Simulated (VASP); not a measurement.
Consider the following.

```
MgF2
1.0
    4.62510     0.00000     0.00000
    0.00000     4.62510     0.00000
    0.00000     0.00000     3.05421
Mg F
2 4
Direct
  0.00000   0.00000   0.00000
  0.50000   0.50000   0.50000
  0.30309   0.30309   0.00000
  0.80309   0.19691   0.50000
  0.19691   0.80309   0.50000
  0.69691   0.69691   0.00000
```

The numbers are results of PBEsol GGA, VASP's PBE PAW potentials (set 64) (plane waves; VASP), not measurements. Numerical set-up: 600 eV cut-off, 8×8×10 Γ-centred mesh, Gaussian smearing of 0.050 eV, potentials Mg F.

Each row applies one change to this cell, which was relaxed at other settings and keeps the small stress of the first row; at a fixed cut-off the stress holds a Pulay part, so it need not integrate to ΔE exactly. Stress is in GPa, positive when the cell is compressed; gaps are those on the k-mesh, and 0.00 means metallic.

```
change                                            ΔE (meV/atom)    σxx    σyy    σzz  largest shear component, with its sign (GPa)  largest force (eV/Å)  gap (eV)
------------------------------------------------  -------------  -----  -----  -----  --------------------------------------------  --------------------  --------
none                                                        0.0  -0.10  -0.10  -0.12                                          0.00                 0.011      6.92
shear strain γ_xy = +0.5 % with the ions relaxed            0.1  -0.09  -0.09  -0.09                                         -0.48                 0.003      6.92
shear strain γ_xy = -0.5 % with the ions relaxed            0.1  -0.09  -0.09  -0.09                                          0.48                 0.003      6.92
shear strain γ_xy = +1.0 % with the ions relaxed            0.3  -0.08  -0.08  -0.08                                         -0.97                 0.004      6.92
shear strain γ_xy = -1.0 % with the ions relaxed            0.3  -0.08  -0.08  -0.08                                          0.97                 0.004      6.92
shear strain γ_xy = +1.5 % with the ions relaxed            0.7  -0.06  -0.06  -0.07                                         -1.45                 0.001      6.92
shear strain γ_xy = -1.5 % with the ions relaxed            0.7  -0.06  -0.06  -0.07                                          1.45                 0.001      6.92
shear strain γ_xy = +2.0 % with the ions relaxed            1.3  -0.03  -0.03  -0.05                                         -1.94                 0.002      6.92
shear strain γ_xy = -2.0 % with the ions relaxed            1.3  -0.03  -0.03  -0.05                                          1.94                 0.002      6.92
shear strain γ_xy = +2.5 % with the ions relaxed            2.1   0.00   0.00  -0.03                                         -2.42                 0.003      6.92
shear strain γ_xy = -2.5 % with the ions relaxed            2.1   0.00   0.00  -0.03                                          2.42                 0.003      6.92
shear strain γ_xy = +3.0 % with the ions relaxed            3.0   0.05   0.05   0.00                                         -2.91                 0.003      6.92
shear strain γ_xy = -3.0 % with the ions relaxed            3.0   0.05   0.05   0.00                                          2.91                 0.003      6.92
```

Failed runs are left out, and for metals the shear rows, which the mesh's noise covers.

The compound is MgF2 in the rutile structure.
